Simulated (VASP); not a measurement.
Method: r2SCAN meta-GGA, VASP's PBE PAW potentials (set 64) (plane waves; VASP).

VASP ran on this input.

**KPOINTS_OPT**
```
k-points along high-symmetry lines
10
Line-mode
Reciprocal
  0.000000   0.000000   0.000000 ! GAMMA
  0.000000   0.500000   0.000000 ! X

  0.000000   0.500000   0.000000 ! X
  0.500000   0.500000   0.000000 ! M

  0.500000   0.500000   0.000000 ! M
  0.000000   0.000000   0.000000 ! GAMMA

  0.000000   0.000000   0.000000 ! GAMMA
  0.500000   0.500000   0.500000 ! R

  0.500000   0.500000   0.500000 ! R
  0.000000   0.500000   0.000000 ! X

  0.500000   0.500000   0.500000 ! R
  0.500000   0.500000   0.000000 ! M
```

INCAR:
```
SYSTEM = CsSnI3
PREC = Accurate
ENCUT = 520
EDIFF = 1E-7
NELM = 100
ALGO = Normal
LREAL = .FALSE.
LASPH = .TRUE.
ISMEAR = -5
METAGGA = R2SCAN
LMIXTAU = .TRUE.
LMAXMIX = 4
LWAVE = .FALSE.
LCHARG = .FALSE.
LORBIT = 11
NEDOS = 601
ISIF = 2
LEFG = .TRUE.
```

File KPOINTS:
```
Automatic mesh
0
Gamma
4 4 4
0 0 0
```

**POSCAR**
```
CsSnI3
1
    6.1810189688    -0.0000000000    -0.0000000000
   -0.0000000000     6.1810189688    -0.0000000000
    0.0000000000    -0.0000000000     6.1810189688
Cs Sn I
1 1 3
Direct
  0.0000000000   0.0000000000   0.0000000000
  0.5000000000   0.5000000000   0.5000000000
  0.5000000000   0.0000000000   0.5000000000
  0.0000000000   0.5000000000   0.5000000000
  0.5000000000   0.5000000000   0.0000000000
```

POTCAR, in this order: Cs_sv Sn_d I (PBE.64 set). Program: vasp_std.

Unless said otherwise, spin-orbit coupling is left out, though it shifts the bands of the heavy elements here.

Problem. What does the run give for the energy per atom (σ→0), band gap (over mesh and band path)?

Solution. 
```json
{
  "energy per atom (σ→0)": "-25.724 eV/atom",
  "band gap (over mesh and band path)": "0.36 eV"
}
```

OSZICAR:
```
...
DAV:  23    -0.128618616239E+03   -0.53477E-07   -0.65886E-07   604   0.707E-03
   1 F= -.12861862E+03 E0= -.12861862E+03  d E =0.000000E+00
       N       E                     dE             ncg
       N       E                     dE             ncg
       N       E                     dE             ncg
       N       E                     dE             ncg
       N       E                     dE             ncg
       N       E                     dE             ncg
```

The compound is CsSnI3 in the cubic perovskite structure, the ideal cubic form; the compound distorts at low or room temperature. It was relaxed first.
